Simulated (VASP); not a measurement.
# EuCl3 (Fm-3m) in VASP: notebook

Runs on EuCl3. Level: PBEsol. Tasks: single point.

Program: VASP 6.6.1. These are calculated values, not measurements. Logs are shortened: lines on timing, memory, paths and dates and some standing lists are left out, and cuts for length are marked.

## 1. The cell of the first run

It takes space group Fm-3m (No. 225, cubic). Conventional cell: a = 6.869 Å, b = 6.869 Å, c = 6.869 Å, α = 90.00°, β = 90.00°, γ = 90.00°. Eu (site symmetry m-3m) has 14 Cl at 2.97 to 3.43 Å within 3.9 Å. Within 3.9 Å of Cl (site symmetry m-3m) lie 8 Cl at 2.97 Å and 6 Eu at 3.43 Å. Cl (site symmetry -43m) has 4 Eu at 2.97 Å and 10 Cl at 2.97 to 3.43 Å within 3.9 Å.

## 2. Single point, PBEsol, collinear spin, ferromagnetic start (20.25 Å³/atom)

The input, INCAR:

```
SYSTEM = EuCl3
PREC = Accurate
ENCUT = 520
EDIFF = 1E-7
ISMEAR = 0
SIGMA = 0.05
LREAL = .False.
LASPH = .True.
NELM = 150
ALGO = Normal
ISIF = 2
LWAVE = .False.
LCHARG = .False.
ISPIN = 2
MAGMOM = 7.11 0 0 0
LORBIT = 11
LMAXMIX = 6
GGA = PS
NBANDS = 31
```

The input, KPOINTS:

```
regular mesh
0
Gamma
  8 8 8
  0 0 0
```

The input, POSCAR:

```
EuCl3
1.0
    0.0000000000      3.4342927101      3.4342927101
    3.4342927101      0.0000000000      3.4342927101
    3.4342927101      3.4342927101      0.0000000000
Eu Cl
1 3
Direct
    0.0000000000      0.0000000000      0.0000000000
    0.5000000000      0.5000000000      0.5000000000
    0.2500000000      0.2500000000      0.2500000000
    0.7500000000      0.7500000000      0.7500000000
```

Potentials or basis: VASP PAW PBE potentials, release 64 (Eu, Cl).

On the command line:

```sh
cat potpaw_PBE.64/Eu/POTCAR potpaw_PBE.64/Cl/POTCAR > POTCAR
mpirun -np 1 vasp_std > vasp.out
```

OUTCAR:

```text
SYSTEM = EuCl3
   PREC = Accurate
   ENCUT = 520
   EDIFF = 1E-7
   ISMEAR = 0
   LREAL = .False.
   LASPH = .True.
   NELM = 150
   ISIF = 2
   ISPIN = 2
   LORBIT = 11
   GGA = PS

 ion  position               nearest neighbor table
   1  0.000  0.000  0.000-   3 2.97   4 2.97   4 2.97   4 2.97   4 2.97   3 2.97   3 2.97   3 2.97

   2  0.500  0.500  0.500-
   3  0.250  0.250  0.250-   1 2.97   1 2.97   1 2.97   1 2.97
   4  0.750  0.750  0.750-   1 2.97   1 2.97   1 2.97   1 2.97

  LATTYP: Found a face centered cubic cell.
 ALAT       =     6.8685854202

  Lattice vectors:

 A1 = (   0.0000000000,   3.4342927101,   3.4342927101)
 A2 = (   3.4342927101,   0.0000000000,   3.4342927101)
 A3 = (   3.4342927101,   3.4342927101,   0.0000000000)

Analysis of symmetry for initial positions (statically):
=====================================================================
 Subroutine PRICEL returns:
 Original cell was already a primitive cell.

 Routine SETGRP: Setting up the symmetry group for a
 face centered cubic supercell.

 Subroutine GETGRP returns: Found 48 space group operations
 (whereof 48 operations were pure point group operations)
 out of a pool of 48 trial point group operations.

The static configuration has the point symmetry O_h .

Analysis of symmetry for dynamics (positions and initial velocities):
=====================================================================
 Subroutine PRICEL returns:
 Original cell was already a primitive cell.

 Routine SETGRP: Setting up the symmetry group for a
 face centered cubic supercell.

 Subroutine GETGRP returns: Found 48 space group operations
 (whereof 48 operations were pure point group operations)
 out of a pool of 48 trial point group operations.

The dynamic configuration has the point symmetry O_h .

Analysis of structural, dynamic, and magnetic symmetry:
=====================================================================
 Subroutine PRICEL returns:
 Original cell was already a primitive cell.

 Routine SETGRP: Setting up the symmetry group for a
 face centered cubic supercell.

 Subroutine GETGRP returns: Found 48 space group operations
 (whereof 48 operations were pure point group operations)
 out of a pool of 48 trial point group operations.

The overall configuration has the point symmetry O_h .

 Subroutine INISYM returns: Found 48 space group operations
 (whereof 48 operations are pure point group operations),
 and found     1 'primitive' translations

[... 128 lines left out ...]
   LRPA    =     F    only Hartree local field effects (RPA)
 spin polarized calculation
 Gauss-broadening in eV      SIGMA  =   0.05
  energy-cutoff  :      520.00
  volume of cell :       81.01
 maximum number of plane-waves:      2204
   NGX = 19   NGY = 19   NGZ = 19

 number of electron      37.9999996 magnetization       6.0000571

 Free energy of the ion-electron system (eV)
  ---------------------------------------------------
  ext. energy  EPLUGINS =         0.00000000
  ---------------------------------------------------
  free energy    TOTEN  =       -24.44784334 eV

  energy without entropy =      -24.44074584  energy(sigma->0) =      -24.44429459

 E-fermi :   3.5041     XC(G=0): -10.5942

 val. band max:        3.4992941101   @ k =  -0.2500   0.5000   0.2500
 cond. band min:       3.5141273891   @ k =  -0.2500   0.1250   0.0000
 fundamental gap:      0.0148332790
 Fermi energy:         3.5040655143

 spin component 1

 k-point     1 :       0.0000    0.0000    0.0000
  band No.  band energies     occupation
      1     -37.4038      1.00000
      2     -15.9475      1.00000
      3     -15.9475      1.00000
      4     -15.9475      1.00000
      5     -11.8485      1.00000
      6     -10.1811      1.00000
[... 805 lines left out ...]
     30      12.9097      0.00000
     31      13.2382      0.00000

 [... further k-points ...]

 spin component 2

 k-point     1 :       0.0000    0.0000    0.0000
  band No.  band energies     occupation
      1     -34.4822      1.00000
      2     -13.8404      1.00000
      3     -13.8404      1.00000
      4     -13.8404      1.00000
      5     -11.9898      1.00000
      6     -10.3178      1.00000
[... 805 lines left out ...]
     30      13.1208      0.00000
     31      13.4922      0.00000

 [... further k-points ...]

------------------------ aborting loop because EDIFF is reached ----------------------------------------

  FORCE on cell =-STRESS in cart. coord.  units (eV):
  Direction    XX          YY          ZZ          XY          YZ          ZX
  --------------------------------------------------------------------------------------
  -------------------------------------------------------------------------------------
  Total        1.1710994      1.1710994      1.1710994      0.0000000     -0.0000000      0.0000000
  in kB       23.1612737     23.1612737     23.1612737      0.0000000     -0.0000000      0.0000000
  external PRESSURE =      23.1612737 kB  Pullay stress =       0.0000000 kB

 VOLUME and BASIS-vectors are now :
 -----------------------------------------------------------------------------
  energy-cutoff  :      520.00
  volume of cell :       81.01
      direct lattice vectors                 reciprocal lattice vectors
     0.000000000  3.434292710  3.434292710    -0.145590386  0.145590386  0.145590386
     3.434292710  0.000000000  3.434292710     0.145590386 -0.145590386  0.145590386
     3.434292710  3.434292710  0.000000000     0.145590386  0.145590386 -0.145590386

 POSITION                                       TOTAL-FORCE (eV/Angst)
 -----------------------------------------------------------------------------------
      0.00000      0.00000      0.00000        -0.000000     -0.000000     -0.000000
      3.43429      3.43429      3.43429         0.000000     -0.000000     -0.000000
      1.71715      1.71715      1.71715        -0.000000     -0.000000      0.000000
      5.15144      5.15144      5.15144         0.000000      0.000000      0.000000
 -----------------------------------------------------------------------------------
    total drift:                               -0.000000      0.000000      0.000000

  FREE ENERGIE OF THE ION-ELECTRON SYSTEM (eV)
  ---------------------------------------------------
  free  energy   TOTEN  =       -24.4478433412 eV

  energy  without entropy=      -24.4407458366  energy(sigma->0) =      -24.44429459

 total charge

# of ion       s       p       d       f       tot
--------------------------------------------------
    1        2.017   5.702   0.289   6.433  14.442
    2        1.609   3.454   0.000   0.000   5.063
    3        1.598   3.502   0.000   0.000   5.100
    4        1.598   3.502   0.000   0.000   5.100
--------------------------------------------------
tot          6.822  16.160   0.289   6.433  29.704

 magnetization (x)

# of ion       s       p       d       f       tot
--------------------------------------------------
    1       -0.012  -0.101   0.045   6.371   6.303
    2       -0.004  -0.231   0.000   0.000  -0.236
    3       -0.002  -0.108   0.000   0.000  -0.110
    4       -0.002  -0.108   0.000   0.000  -0.110
--------------------------------------------------
tot         -0.021  -0.548   0.045   6.371   5.847
```

OSZICAR:

```text
N       E                     dE             d eps       ncg     rms          rms(c)
DAV:   1     0.280387400564E+03    0.28039E+03   -0.15047E+04  5354   0.470E+03
DAV:   2     0.170908966381E+02   -0.26330E+03   -0.23615E+03  5684   0.612E+02
[... 15 lines left out ...]
DAV:  18    -0.244478845633E+02   -0.20956E-04   -0.36683E-04  5956   0.284E-01    0.265E-01
DAV:  19    -0.244478479591E+02    0.36604E-04   -0.49361E-05  5527   0.254E-01    0.565E-02
DAV:  20    -0.244478445989E+02    0.33602E-05   -0.13157E-05  6182   0.348E-02    0.243E-02
DAV:  21    -0.244478433234E+02    0.12755E-05   -0.46872E-06  5932   0.434E-02    0.839E-03
DAV:  22    -0.244478434380E+02   -0.11462E-06   -0.38194E-07  4520   0.160E-02    0.107E-02
DAV:  23    -0.244478433412E+02    0.96789E-07   -0.14596E-07  3176   0.658E-03
   1 F= -.24447843E+02 E0= -.24444295E+02  d E =-.709750E-02  mag=     6.0000
```

stdout:

```text
POSCAR found type information on POSCAR EuCl
 POSCAR found :  2 types and       4 ions
 scaLAPACK will be used
 -----------------------------------------------------------------------------
|                                                                             |
|                                                                             |
|     You enforced a specific xc type in the INCAR file but a different       |
|     I HOPE YOU KNOW WHAT YOU ARE DOING!                                     |
|                                                                             |
 -----------------------------------------------------------------------------

 LDA part: xc-table for (Slater+PW92), standard interpolation
 POSCAR, INCAR and KPOINTS ok, starting setup
 FFT: planning ... GRIDC
 FFT: planning ... GRID_SOFT
 FFT: planning ... GRID
 WAVECAR not read
 entering main loop
```

It took 7.7 min on 1 thread of AMD EPYC 7R43 (Zen 3), shared host; peak memory 0.29 GiB.

Results:

- Free energy: -24.4478 eV
- Pressure: 2.3 GPa
- Band gap on the k mesh: zero (filled and empty bands overlap)
- Net moment: 6.00 μB per cell
- Site moments: Eu +6.30; Cl -0.24, -0.11 (each value once) μB
- Valence electrons inside the program's atomic spheres: Eu 14.44; Cl 5.06, 5.10 (each value once)

Caveat: the PAW data sets were made with another functional, which shifts forces and pressure a little; spin-orbit coupling is left out, which moves the levels of the heavy elements; a cell with one magnetic atom can't hold antiferromagnetic order, which such compounds often take; semilocal functionals describe open f shells poorly, which spoils levels, moments and volumes. The state reached can hang on the start; a lower one may exist.

## 3. Single point, PBEsol, collinear spin, ferromagnetic start (20.67 Å³/atom)

This run uses another cell than the first one, of 20.67 Å³/atom.

The input, INCAR:

```
PREC     = Accurate       # precision mode
ENCUT    = 520            # plane-wave cutoff, eV
EDIFF    = 1E-7           # SCF threshold, eV
ISMEAR   = 0              # smearing method
SIGMA    = 0.05           # smearing width, eV
LREAL    = False          # projectors in reciprocal space
LASPH    = True           # aspherical terms in the spheres
NELM     = 150            # most SCF steps
ALGO     = Normal         # electronic algorithm
ISIF     = 2              # what is computed and relaxed
LWAVE    = False          # write WAVECAR
LCHARG   = False          # write CHGCAR
ISPIN    = 2              # spin polarisation
MAGMOM   = 7.12 0 0 0     # initial moments
LORBIT   = 11             # projections on sites
LMAXMIX  = 6              # l up to which the mixer works
GGA      = PS             # functional
NBANDS   = 31             # bands
```

The input, KPOINTS:

```
Automatic mesh
0
Gamma
  8 8 8
```

The input, POSCAR:

```
EuCl3
1.0
    0.0000000000      3.4579782359      3.4579782359
    3.4579782359      0.0000000000      3.4579782359
    3.4579782359      3.4579782359      0.0000000000
Eu Cl
1 3
Direct
    0.0000000000      0.0000000000      0.0000000000
    0.5000000000      0.5000000000      0.5000000000
    0.2500000000      0.2500000000      0.2500000000
    0.7500000000      0.7500000000      0.7500000000
```

Potentials or basis: VASP PAW PBE potentials, release 64 (Eu, Cl).

On the command line:

```sh
cat potpaw_PBE.64/Eu/POTCAR potpaw_PBE.64/Cl/POTCAR > POTCAR
mpirun -np 1 vasp_std > vasp.out
```

It took 8.1 min on 1 thread of AMD EPYC 7R43 (Zen 3), shared host; peak memory 0.28 GiB.

The run converged. Its results:

```yaml
Free_energy: -24.4663 eV
Pressure: 1.0 GPa
Band_gap_on_the_k_mesh: zero (filled and empty bands overlap)
Net_moment: 6.00 μB per cell
Site_moments: Eu +6.31; Cl -0.24, -0.11 (each value once) μB
Valence_electrons_inside_the_program's_atomic_spheres: Eu 14.43; Cl 5.06, 5.09 (each value once)
```

Levels at points of the mesh, in eV from the Fermi level:
Spin up:
```csv
k point,band 20,band 21,band 22,band 23,band 24,band 25
"(0.00, 0.00, 0.00)",-0.22,-0.11,-0.11,-0.11,3.03,3.03
"(0.50, 0.00, 0.00)",-0.22,-0.22,-0.18,-0.13,4.97,5.17
"(0.50, 0.50, 0.00)",-0.24,0.03,0.30,0.30,3.81,4.27
```
Spin down:
```csv
k point,band 12,band 13,band 14,band 15,band 16,band 17,band 18,band 19,band 20,band 21
"(0.00, 0.00, 0.00)",-2.98,-2.98,-0.55,-0.55,-0.55,3.56,3.56,4.16,4.38,4.38
"(0.50, 0.00, 0.00)",-2.53,-2.25,-0.73,-0.73,-0.40,4.14,4.28,4.28,4.32,4.38
"(0.50, 0.50, 0.00)",-1.86,-1.71,-1.39,-0.20,-0.20,4.19,4.21,4.35,4.35,4.37
```

Caveat: the PAW data sets were made with another functional, which shifts forces and pressure a little; spin-orbit coupling is left out, which moves the levels of the heavy elements; a cell with one magnetic atom can't hold antiferromagnetic order, which such compounds often take; semilocal functionals describe open f shells poorly, which spoils levels, moments and volumes. With open d or f shells a metallic result of PBEsol can be an artefact of self-interaction; +U or a hybrid may open a gap.

## 4. Single point, PBEsol, collinear spin, ferromagnetic start (21.52 Å³/atom)

This run uses another cell than the first one, of 21.52 Å³/atom.

The input, INCAR:

```
PREC = Accurate ; ENCUT = 520
EDIFF = 1E-7 ; ISMEAR = 0
SIGMA = 0.05 ; LREAL = F
LASPH = T ; NELM = 150
ALGO = Normal ; ISIF = 2
LWAVE = F ; LCHARG = T
ISPIN = 2 ; MAGMOM = 7.12 0 0 0
LORBIT = 11 ; LMAXMIX = 6
GGA = PS ; LELF = T
LVHAR = T ; NBANDS = 31
```

The input, KPOINTS:

```
regular mesh
0
Gamma
  8 8 8
```

The input, POSCAR:

```
EuCl3
1.0
    0.0000000000      3.5043995905      3.5043995905
    3.5043995905      0.0000000000      3.5043995905
    3.5043995905      3.5043995905      0.0000000000
Eu Cl
1 3
Direct
    0.0000000000      0.0000000000      0.0000000000
    0.5000000000      0.5000000000      0.5000000000
    0.2500000000      0.2500000000      0.2500000000
    0.7500000000      0.7500000000      0.7500000000
```

On the command line:

```sh
cat potpaw_PBE.64/Eu/POTCAR potpaw_PBE.64/Cl/POTCAR > POTCAR
mpirun -np 1 vasp_std > vasp.out
```

It took 9.7 min on 1 thread of AMD EPYC 7R43 (Zen 3), shared host; peak memory 0.34 GiB.

Results (log left out):

```yaml
Free_energy: -24.4664 eV
Pressure: -1.1 GPa
Band_gap_on_the_k_mesh: zero (filled and empty bands overlap)
Net_moment: 6.00 μB per cell
Site_moments: Eu +6.33; Cl -0.25, -0.11 (each value once) μB
Valence_electrons_inside_the_program's_atomic_spheres: Eu 14.42; Cl 5.05, 5.08 (each value once)
```

Levels at points of the mesh, in eV from the Fermi level:
Spin up:
```tsv
k point	band 19	band 20	band 21	band 22	band 23	band 24	band 25	band 26
(0.00, 0.00, 0.00)	-0.36	-0.22	-0.11	-0.11	-0.11	3.15	3.15	5.00
(0.50, 0.00, 0.00)	-0.27	-0.22	-0.22	-0.17	-0.13	4.90	5.10	5.10
(0.50, 0.50, 0.00)	-0.34	-0.23	0.02	0.28	0.28	3.83	4.28	4.31
```
Spin down:
| k point | band 12 | band 13 | band 14 | band 15 | band 16 | band 17 | band 18 | band 19 | band 20 | band 21 |
| --- | --- | --- | --- | --- | --- | --- | --- | --- | --- | --- |
| (0.00, 0.00, 0.00) | -2.81 | -2.81 | -0.54 | -0.54 | -0.54 | 3.69 | 3.69 | 4.18 | 4.40 | 4.40 |
| (0.50, 0.00, 0.00) | -2.41 | -2.17 | -0.68 | -0.68 | -0.40 | 4.17 | 4.31 | 4.31 | 4.34 | 4.40 |
| (0.50, 0.50, 0.00) | -1.76 | -1.64 | -1.32 | -0.20 | -0.20 | 4.23 | 4.23 | 4.37 | 4.37 | 4.38 |

Caveat: the PAW data sets were made with another functional, which shifts forces and pressure a little; spin-orbit coupling is left out, which moves the levels of the heavy elements; a cell with one magnetic atom can't hold antiferromagnetic order, which such compounds often take; semilocal functionals describe open f shells poorly, which spoils levels, moments and volumes. With open d or f shells a metallic result of PBEsol can be an artefact of self-interaction; +U or a hybrid may open a gap.

## 5. Single point, PBEsol, collinear spin, ferromagnetic start (21.94 Å³/atom)

This run uses another cell than the first one, of 21.94 Å³/atom.

The input, INCAR:

```
PREC = Accurate
ENCUT = 520
EDIFF = 1E-6
ISMEAR = 0
SIGMA = 0.05
LREAL = False
LASPH = True
NELM = 150
ALGO = Normal
ISIF = 2
LWAVE = False
LCHARG = False
ISPIN = 2
MAGMOM = 7.13 0 0 0
LORBIT = 11
LMAXMIX = 6
GGA = PS
NBANDS = 31
```

KPOINTS is that of step 4.

The input, POSCAR:

```
EuCl3
1.0
    0.0000000000      3.5271560696      3.5271560696
    3.5271560696      0.0000000000      3.5271560696
    3.5271560696      3.5271560696      0.0000000000
Eu Cl
1 3
Direct
    0.0000000000      0.0000000000      0.0000000000
    0.5000000000      0.5000000000      0.5000000000
    0.2500000000      0.2500000000      0.2500000000
    0.7500000000      0.7500000000      0.7500000000
```

On the command line:

```sh
cat potpaw_PBE.64/Eu/POTCAR potpaw_PBE.64/Cl/POTCAR > POTCAR
mpirun -np 1 vasp_std > vasp.out
```

Run time: 7.1 min. Hardware: 1 thread of AMD EPYC 7R43 (Zen 3), shared host; peak memory 0.34 GiB.

It converged, with:

| Item | Value |
| --- | --- |
| Free energy | -24.4505 eV |
| Pressure | -2.0 GPa |
| Band gap on the k mesh | zero (filled and empty bands overlap) |
| Net moment | 6.00 μB per cell |
| Site moments | Eu +6.33; Cl -0.26, -0.11 (each value once) μB |
| Valence electrons inside the program's atomic spheres | Eu 14.41; Cl 5.04, 5.08 (each value once) |

Levels at points of the mesh, in eV from the Fermi level:
Spin up:
| k point | band 18 | band 19 | band 20 | band 21 | band 22 | band 23 | band 24 | band 25 | band 26 | band 27 |
| --- | --- | --- | --- | --- | --- | --- | --- | --- | --- | --- |
| (0.00, 0.00, 0.00) | -0.35 | -0.35 | -0.21 | -0.11 | -0.11 | -0.11 | 3.20 | 3.20 | 4.87 | 6.51 |
| (0.50, 0.00, 0.00) | -0.34 | -0.27 | -0.21 | -0.21 | -0.16 | -0.13 | 4.87 | 5.06 | 5.06 | 5.93 |
| (0.50, 0.50, 0.00) | -0.33 | -0.33 | -0.23 | 0.02 | 0.28 | 0.28 | 3.83 | 4.29 | 4.30 | 5.23 |
Spin down:
| k point | band 13 | band 14 | band 15 | band 16 | band 17 | band 18 | band 19 | band 20 |
| --- | --- | --- | --- | --- | --- | --- | --- | --- |
| (0.00, 0.00, 0.00) | -2.73 | -0.54 | -0.54 | -0.54 | 3.75 | 3.75 | 4.20 | 4.41 |
| (0.50, 0.00, 0.00) | -2.13 | -0.66 | -0.66 | -0.40 | 4.19 | 4.32 | 4.32 | 4.35 |
| (0.50, 0.50, 0.00) | -1.61 | -1.30 | -0.20 | -0.20 | 4.24 | 4.25 | 4.38 | 4.38 |

Caveat: the PAW data sets were made with another functional, which shifts forces and pressure a little; spin-orbit coupling is left out, which moves the levels of the heavy elements; a cell with one magnetic atom can't hold antiferromagnetic order, which such compounds often take; semilocal functionals describe open f shells poorly, which spoils levels, moments and volumes. The state reached can hang on the start; a lower one may exist.

## 6. The runs side by side

| cell | gap on the mesh (eV) | pressure (GPa) | moment (μB) |
| --- | --- | --- | --- |
| a = 4.857 Å, angles 60.0°, 4 atoms | none | 2.3 | 6.00 |
| a = 4.890 Å, angles 60.0°, 4 atoms | none | 1.0 | 6.00 |
| a = 4.956 Å, angles 60.0°, 4 atoms | none | -1.1 | 6.00 |
| a = 4.988 Å, angles 60.0°, 4 atoms | none | -2.0 | 6.00 |

Alike in all rows: task single point; level PBEsol; potentials or basis VASP PAW PBE potentials, release 64 (Eu, Cl); spin collinear, ferromagnetic start; k mesh 8 × 8 × 8; cutoff (eV) 520; smearing gaussian 0.05 eV.

Caveats: the PAW data sets were made with another functional, which shifts forces and pressure a little; spin-orbit coupling is left out, which moves the levels of the heavy elements; a cell with one magnetic atom can't hold antiferromagnetic order, which such compounds often take; semilocal functionals describe open f shells poorly, which spoils levels, moments and volumes.

Total energies depend on the potentials used, so only differences within one code and one set of settings carry meaning.
